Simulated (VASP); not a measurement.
# Si (Pm-3m) in VASP: single point with PBE

Aim: the single point of Si with PBE.

All numbers are computed with VASP 6.6.1; they aren't measurements. Logs are shortened: lines on timing, memory, paths and dates and some standing lists are left out, and cuts for length are marked.

### Step 1. The cell of the first run

Symmetry: Pm-3m, No. 221, cubic system. Conventional cell: a = 2.532 Å, b = 2.532 Å, c = 2.532 Å, α = 90.00°, β = 90.00°, γ = 90.00°. Si (site symmetry m-3m) has 6 Si at 2.53 Å within 3.3 Å.

This isn't the form of Si at room conditions, which is diamond.

### Step 2. Single point, PBE

The input, POSCAR:

```
Si
1.0
    2.5323304326      0.0000000000      0.0000000000
    0.0000000000      2.5323304326      0.0000000000
    0.0000000000      0.0000000000      2.5323304326
Si
1
Direct
    0.0000000000      0.0000000000      0.0000000000
```

The input, INCAR.step1:

```
PREC = Accurate
ENCUT = 520
EDIFF = 1E-6
ISMEAR = 0
SIGMA = 0.1
LREAL = False
LASPH = True
NELM = 60
ALGO = Normal
ISIF = 2
LWAVE = False
LCHARG = True
GGA = PE
NBANDS = 8
```

The input, KPOINTS.step1:

```
Automatic mesh
0
Gamma
  22 22 22
```

The input, INCAR.step2:

```
PREC = Accurate
ENCUT = 520
EDIFF = 1E-6
ISMEAR = -5
SIGMA = 0.1
LREAL = False
LASPH = True
NELM = 60
ALGO = Normal
ISIF = 2
LWAVE = False
LCHARG = False
GGA = PE
LORBIT = 11
NEDOS = 2001
ICHARG = 11
```

The input, KPOINTS.step2:

```
Automatic mesh
0
Gamma
  33 33 33
```

Potentials or basis: VASP PAW PBE potentials, release 64 (Si).

On the command line:

```sh
$ cat potpaw_PBE.64/Si/POTCAR > POTCAR
$ cp INCAR.step1 INCAR
$ cp KPOINTS.step1 KPOINTS
$ mpirun -np 1 vasp_std > vasp.out
$ cp INCAR.step2 INCAR
$ cp KPOINTS.step2 KPOINTS
$ mpirun -np 1 vasp_std > vasp.out
```

OUTCAR:

```text
PREC = Accurate
   ENCUT = 520
   EDIFF = 1E-6
   ISMEAR = -5
   LREAL = False
   LASPH = True
   NELM = 60
   ISIF = 2
   GGA = PE
   LORBIT = 11
   ICHARG = 11

 ion  position               nearest neighbor table
   1  0.000  0.000  0.000-

  LATTYP: Found a simple cubic cell.
 ALAT       =     2.5323304326

  Lattice vectors:

 A1 = (   2.5323304326,   0.0000000000,   0.0000000000)
 A2 = (   0.0000000000,   2.5323304326,   0.0000000000)
 A3 = (   0.0000000000,   0.0000000000,   2.5323304326)

Analysis of symmetry for initial positions (statically):
=====================================================================
 Subroutine PRICEL returns:
 Original cell was already a primitive cell.

 Routine SETGRP: Setting up the symmetry group for a
 simple cubic supercell.

 Subroutine GETGRP returns: Found 48 space group operations
 (whereof 48 operations were pure point group operations)
 out of a pool of 48 trial point group operations.

The static configuration has the point symmetry O_h .

Analysis of symmetry for dynamics (positions and initial velocities):
=====================================================================
 Subroutine PRICEL returns:
 Original cell was already a primitive cell.

 Routine SETGRP: Setting up the symmetry group for a
 simple cubic supercell.

 Subroutine GETGRP returns: Found 48 space group operations
 (whereof 48 operations were pure point group operations)
 out of a pool of 48 trial point group operations.

The dynamic configuration has the point symmetry O_h .

 Subroutine INISYM returns: Found 48 space group operations
 (whereof 48 operations are pure point group operations),
 and found     1 'primitive' translations

----------------------------------------------------------------------------------------

                                     Primitive cell

  volume of cell :      16.2391

  direct lattice vectors                    reciprocal lattice vectors
     2.532330433  0.000000000  0.000000000     0.394893173  0.000000000  0.000000000
     0.000000000  2.532330433  0.000000000     0.000000000  0.394893173  0.000000000
     0.000000000  0.000000000  2.532330433     0.000000000  0.000000000  0.394893173

  length of vectors
     2.532330433  2.532330433  2.532330433     0.394893173  0.394893173  0.394893173

  position of ions in fractional coordinates (direct lattice)
     0.000000000  0.000000000  0.000000000

  ion indices of the primitive-cell ions
   primitive index   ion index
                 1           1
[... 72 lines left out ...]
   ENCUT  =  520.0 eV  38.22 Ry    6.18 a.u.   4.71  4.71  4.71*2*pi/ulx,y,z
   NELM   =     60;   NELMIN=  2; NELMDL=  0     # of ELM steps
   EDIFF  = 0.1E-05   stopping-criterion for ELM
   LREAL  =      F    real-space projection
   EDIFFG = 0.1E-04   stopping-criterion for IOM
   NSW    =      0    number of steps for IOM
   IBRION =     -1    ionic relax: 0-MD 1-quasi-New 2-CG
   NFREE  =      0    steps in history (QN), initial steepest desc. (CG)
   ISIF   =      2    stress and relaxation
   ISYM   =      2    0-nonsym 1-usesym 2-fastsym
   POTIM  = 0.5000    time-step for ionic-motion
   TEBEG  =    0.0;   TEEND  =   0.0 temperature during run
   PSTRESS=    0.0 pullay stress
   NELECT =       4.0000    total number of electrons
   NUPDOWN=      -1.0000    fix difference up-down
   EMIN   =  10.00;   EMAX   =-10.00  energy-range for DOS
   EFERMI =   0.00;   METHOD = LEGACY
   ISMEAR =    -5;   SIGMA  =   0.10  broadening in eV -4-tet -1-fermi 0-gaus
   EFERMI_NEDOS =   21; number of points for ismear=-14 and -15
   IALGO  =     38    algorithm
   IMIX   =      4    mixing-type and parameters
     AMIX     =   0.40;   BMIX     =  1.00
     AMIX_MAG =   1.60;   BMIX_MAG =  1.00
  volume/ion in A,a.u.               =      16.24       109.59
  Fermi-wavevector in a.u.,A,eV,Ry     =   1.026222  1.939277 14.328712  1.053131
  Thomas-Fermi vector in A             =   2.160103
   LORBIT       =     11    0 simple, 1 ext, 2 COOP (PROOUT), +10 PAW based schemes
   GGA     = PE    functional components
   LHFCALC =     F    Hartree Fock is set to
   AEXX    =    0.0000 exact exchange contribution
   IVDW    =     0    specifies the selected vdW correction
   LEPSILON=     F    determine dielectric tensor
   LRPA    =     F    only Hartree local field effects (RPA)
 non-spin polarized calculation
 Fermi weights with tetrahedron method with Bloechl corrections
  energy-cutoff  :      520.00
  volume of cell :       16.24
 maximum number of plane-waves:       461
 NGX is ok and might be reduce to    20

 number of electron       4.0000000 magnetization

 Free energy of the ion-electron system (eV)
  ---------------------------------------------------
  ext. energy  EPLUGINS =         0.00000000
  ---------------------------------------------------
  free energy    TOTEN  =        -5.07374283 eV

  energy without entropy =       -5.07374283  energy(sigma->0) =       -5.07374283

 E-fermi :   8.2403     XC(G=0): -10.6053

 val. band max:        8.3099068490   @ k =   0.4242   0.4242   0.3939
 cond. band min:       8.1808583334   @ k =   0.4545   0.4545   0.3333
 fundamental gap:     -0.1290485156
 Fermi energy:         8.2403193160

 k-point     1 :       0.0000    0.0000    0.0000
  band No.  band energies     occupation
      1      -4.9366      2.00000
      2      15.6756      0.00000
      3      15.6756      0.00000
      4      15.9003      0.00000
      5      15.9003      0.00000
      6      15.9003      0.00000
[... 199 lines left out ...]
 k-point    24 :       0.2121    0.0303    0.0000
  band No.  band energies     occupation
      1      -3.9255      2.00000
      2       8.6367      0.15785
      3      15.6605      0.00000
      4      16.7325      0.00000
      5      17.3959      0.00000
      6      21.3972      0.00000

 [... further k-points ...]
[... 5 lines left out ...]
  --------------------------------------------------------------------------------------
  -------------------------------------------------------------------------------------
  Total       -0.0232944     -0.0232944     -0.0232944      0.0000000     -0.0000000      0.0000000
  in kB       -2.2982705     -2.2982705     -2.2982705      0.0000000     -0.0000000      0.0000000
  external PRESSURE =      -2.2982705 kB  Pullay stress =       0.0000000 kB

 VOLUME and BASIS-vectors are now :
 -----------------------------------------------------------------------------
  energy-cutoff  :      520.00
  volume of cell :       16.24
      direct lattice vectors                 reciprocal lattice vectors
     2.532330433  0.000000000  0.000000000     0.394893173  0.000000000  0.000000000
     0.000000000  2.532330433  0.000000000     0.000000000  0.394893173  0.000000000
     0.000000000  0.000000000  2.532330433     0.000000000  0.000000000  0.394893173

 POSITION                                       TOTAL-FORCE (eV/Angst)
 -----------------------------------------------------------------------------------
      0.00000      0.00000      0.00000         0.000000      0.000000      0.000000
 -----------------------------------------------------------------------------------
    total drift:                               -0.000000     -0.000000      0.000000

  FREE ENERGIE OF THE ION-ELECTRON SYSTEM (eV)
  ---------------------------------------------------
  free  energy   TOTEN  =        -5.0737428275 eV

  energy  without entropy=       -5.0737428275  energy(sigma->0) =       -5.07374283

 total charge

# of ion       s       p       d       tot
------------------------------------------
    1        0.800   0.806   0.000   1.607
```

OUTCAR.step1:

```text
PREC = Accurate
   ENCUT = 520
   EDIFF = 1E-6
   ISMEAR = 0
   LREAL = False
   LASPH = True
[... 481 lines left out ...]
 POSITION                                       TOTAL-FORCE (eV/Angst)
 -----------------------------------------------------------------------------------
      0.00000      0.00000      0.00000         0.000000      0.000000      0.000000
 -----------------------------------------------------------------------------------
    total drift:                               -0.000000     -0.000000      0.000000

  FREE ENERGIE OF THE ION-ELECTRON SYSTEM (eV)
  ---------------------------------------------------
  free  energy   TOTEN  =        -5.0733600766 eV

  energy  without entropy=       -5.0711308001  energy(sigma->0) =       -5.07224544
```

Wall time 77 s (1 thread of Intel Xeon Platinum 8259CL at 2.50GHz (Skylake/Cascade Lake), shared host); peak memory 0.21 GiB.

What came out:

| Quantity | Value |
| --- | --- |
| Valence electrons inside the program's atomic spheres | Si 1.61 |

Caveat: tetrahedron occupations give inexact forces and stress in metals.
